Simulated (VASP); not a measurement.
An input for the unnamed code (written as the equivalent of a VASP run, and not itself run):

Unnamed-code input:
```yaml
crystal:
  lattice:
    - [3.6186050, 0.0000000, 0.0000000]
    - [-1.8093020, 3.1338040, 0.0000000]
    - [0.0000000, 0.0000000, 8.8442050]
  atoms:
    - { symbol: Hg, position: [0.2499720, 0.2389070, 0.4986450] }
    - { symbol: Hg, position: [0.7501000, 0.0014170, 0.8315990] }
    - { symbol: Hg, position: [0.0003430, 0.7523500, 0.1744470] }
    - { symbol: O, position: [0.5440910, 0.5425150, 0.0019700] }
    - { symbol: O, position: [0.4648450, 0.0189630, 0.3307200] }
    - { symbol: O, position: [-0.0093500, 0.4458480, 0.6626200] }
kpoints:
  mp_grid: { grid: [7, 7, 3] }
hamiltonian:
  xc: pbesol
  pseudopotentials: { kind: paw }
scf:
  occupations: { method: gaussian, width: 0.01 }
  max_iter: 100
output: { forces: true, stress: true, eigenvalues: true }
```

Question: Write the VASP files for the same calculation (PBEsol).

Answer: One answer among several that fit: 
### INCAR
```
GGA = PS   ! PBEsol
PREC = Accurate
SIGMA = 0.01
ISIF = 2   ! forces and stress, cell fixed
LREAL = .FALSE.
LWAVE = .FALSE.
EDIFF = 1E-6   ! SCF stop (eV)
LASPH = .TRUE.
ALGO = Normal
ENCUT = 400
LMAXMIX = 6   ! l cut-off of mixed one-centre charges
SYSTEM = HgO
NELM = 100
ISMEAR = 0   ! Gaussian
LCHARG = .FALSE.
```

File POSCAR:
```
HgO
1
    3.6186050000     0.0000000000     0.0000000000
   -1.8093020000     3.1338040000     0.0000000000
    0.0000000000     0.0000000000     8.8442050000
Hg O
3 3
Direct
  0.2499720000   0.2389070000   0.4986450000
  0.7501000000   0.0014170000   0.8315990000
  0.0003430000   0.7523500000   0.1744470000
  0.5440910000   0.5425150000   0.0019700000
  0.4648450000   0.0189630000   0.3307200000
 -0.0093500000   0.4458480000   0.6626200000
```

KPOINTS:
```
Automatic mesh
0
Gamma
7 7 3
0 0 0
```

POTCAR, in this order: Hg O (PBE.64 set). Program: vasp_std.

Limits of the translation: each code has its own PAW files, so the cut-off isn't converted (ENCUT is set for VASP's; basis.ecutwfc is left out, and the unnamed code then takes the one that its files recommend); the unnamed code stops its SCF on the density residual and VASP on the energy change (EDIFF).

The structure comes from a computed database's HgO entry (P3_121); how it stands against other phases isn't given here. The cell was not relaxed at this level, atoms are displaced from their ideal sites.
